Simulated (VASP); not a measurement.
Level of theory: LDA (Ceperley-Alder, Perdew-Zunger), VASP's LDA PAW potentials (set 64) (plane waves; VASP).

VASP ran on this input.

**KPOINTS**
```
kpoints
0
Gamma
 10 10 10
```

POSCAR:
```
ZrRh
1.0
  3.2278182138   0.0000000000   0.0000000000
  0.0000000000   3.2278182138   0.0000000000
  0.0000000000   0.0000000000   3.2278182138
Rh Zr
1 1
Cart
  0.0000000000   0.0000000000   0.0000000000
  1.6139091069   1.6139091069   1.6139091069
```

INCAR:
```
SYSTEM  =  ZrRh
PREC  =  Accurate; ENCUT  =  400; LREAL  =  .FALSE.
LASPH  =  .TRUE.
EDIFF  =  1E-6; NELM  =  100; ALGO  =  Normal
LMAXMIX  =  4
ISMEAR  =  1; SIGMA  =  0.1
IBRION  =  2; NSW  =  60; ISIF  =  3
EDIFFG  =  -0.01
LWAVE  =  .FALSE.; LCHARG  =  .FALSE.
```

POTCAR, in this order: Rh_pv Zr_sv (LDA.64 set). Program: vasp_std.

Output

### OSZICAR
```
       N       E                     dE             d eps       ncg     rms          rms(c)
DAV:   1     0.226328503525E+03    0.22633E+03   -0.14152E+04  1984   0.135E+03
DAV:   2    -0.994468745135E+01   -0.23627E+03   -0.23372E+03  2157   0.436E+02
DAV:   3    -0.201434485109E+02   -0.10199E+02   -0.10114E+02  3152   0.785E+01
DAV:   4    -0.204186358817E+02   -0.27519E+00   -0.27498E+00  2357   0.978E+00
DAV:   5    -0.204236116948E+02   -0.49758E-02   -0.49753E-02  2655   0.106E+00    0.163E+01
DAV:   6    -0.196346271167E+02    0.78898E+00   -0.14687E+00  2355   0.103E+01    0.676E+00
DAV:   7    -0.195181748526E+02    0.11645E+00   -0.88576E-01  2239   0.808E+00    0.139E+00
DAV:   8    -0.194978859204E+02    0.20289E-01   -0.24525E-01  2596   0.304E+00    0.833E-01
DAV:   9    -0.194970186765E+02    0.86724E-03   -0.33438E-02  2159   0.153E+00    0.167E-01
DAV:  10    -0.194966074171E+02    0.41126E-03   -0.23230E-03  2033   0.379E-01    0.240E-02
DAV:  11    -0.194966116339E+02   -0.42168E-05   -0.63201E-05  2698   0.637E-02    0.176E-02
DAV:  12    -0.194966101986E+02    0.14352E-05   -0.97205E-06  2158   0.255E-02    0.344E-03
DAV:  13    -0.194966100283E+02    0.17034E-06   -0.40401E-07  1037   0.579E-03
   1 F= -.19496610E+02 E0= -.19497444E+02  d E =-.194966E+02
       N       E                     dE             d eps       ncg     rms          rms(c)
DAV:   1    -0.195018713158E+02   -0.52611E-02   -0.10583E-01  1912   0.366E+00    0.661E-01
DAV:   2    -0.195012501820E+02    0.62113E-03   -0.11192E-01  2182   0.218E+00    0.494E-01
DAV:   3    -0.194966169380E+02    0.46332E-02   -0.34776E-02  2290   0.114E+00    0.867E-02
DAV:   4    -0.194964999351E+02    0.11700E-03   -0.12743E-03  2459   0.289E-01    0.729E-02
DAV:   5    -0.194965242185E+02   -0.24283E-04   -0.93414E-05  2256   0.623E-02    0.263E-02
DAV:   6    -0.194965369694E+02   -0.12751E-04   -0.48280E-05  2774   0.362E-02    0.107E-02
DAV:   7    -0.194965372231E+02   -0.25368E-06   -0.24222E-06  1536   0.127E-02
   2 F= -.19496537E+02 E0= -.19497350E+02  d E =0.728052E-04
       N       E                     dE             d eps       ncg     rms          rms(c)
DAV:   1    -0.194991248090E+02   -0.25878E-02   -0.49636E-02  1908   0.251E+00    0.446E-01
DAV:   2    -0.194988173276E+02    0.30748E-03   -0.51857E-02  2189   0.148E+00    0.340E-01
DAV:   3    -0.194966715617E+02    0.21458E-02   -0.16595E-02  2298   0.776E-01    0.616E-02
DAV:   4    -0.194966137065E+02    0.57855E-04   -0.58909E-04  2456   0.201E-01    0.482E-02
DAV:   5    -0.194966249231E+02   -0.11217E-04   -0.35885E-05  2362   0.378E-02    0.192E-02
DAV:   6    -0.194966314626E+02   -0.65396E-05   -0.18525E-05  2801   0.220E-02    0.654E-03
DAV:   7    -0.194966316609E+02   -0.19824E-06   -0.52680E-07  1047   0.669E-03
   3 F= -.19496632E+02 E0= -.19497460E+02  d E =-.216326E-04
```

### OUTCAR
```
------------------------ aborting loop because EDIFF is reached ----------------------------------------
  FORCE on cell =-STRESS in cart. coord.  units (eV):
  Direction    XX          YY          ZZ          XY          YZ          ZX
  --------------------------------------------------------------------------------------
  Total        0.0022819      0.0022819      0.0022819      0.0000000      0.0000000     -0.0000000
  in kB        0.1088185      0.1088185      0.1088185      0.0000000      0.0000000     -0.0000000
  external PRESSURE =       0.1088185 kB  Pullay stress =       0.0000000 kB
  volume of cell :       33.60
      direct lattice vectors                 reciprocal lattice vectors
     3.226761549 -0.000000000  0.000000000     0.309908242  0.000000000 -0.000000000
    -0.000000000  3.226761549 -0.000000000     0.000000000  0.309908242  0.000000000
     0.000000000 -0.000000000  3.226761549    -0.000000000  0.000000000  0.309908242
  FREE ENERGIE OF THE ION-ELECTRON SYSTEM (eV)
  ---------------------------------------------------
  free  energy   TOTEN  =       -19.4966316609 eV

  energy  without entropy=      -19.4991159455  energy(sigma->0) =      -19.49745976

 reached required accuracy - stopping structural energy minimisation
```
(Selected blocks of OUTCAR.)

**CONTCAR**
```
ZrRh
   1.00000000000000
     3.2267615487039412   -0.0000000000000000    0.0000000000000000
    -0.0000000000000000    3.2267615487039412   -0.0000000000000000
     0.0000000000000000   -0.0000000000000000    3.2267615487039412
  Rh              Zr
     1     1
Direct
     0.0000000000000000    0.0000000000000000    0.0000000000000000
     0.5000000000000000    0.5000000000000000    0.5000000000000000
```

The structure comes from a measured ZrRh entry (Pm-3m) of the Crystallography Open Database, whose conditions weren't checked. This run relaxes it. Symmetry was kept, so distortions that lower it aren't found. The start is the result of an earlier pass. The electron count is odd and the run is not spin-polarised, which forces a metal.
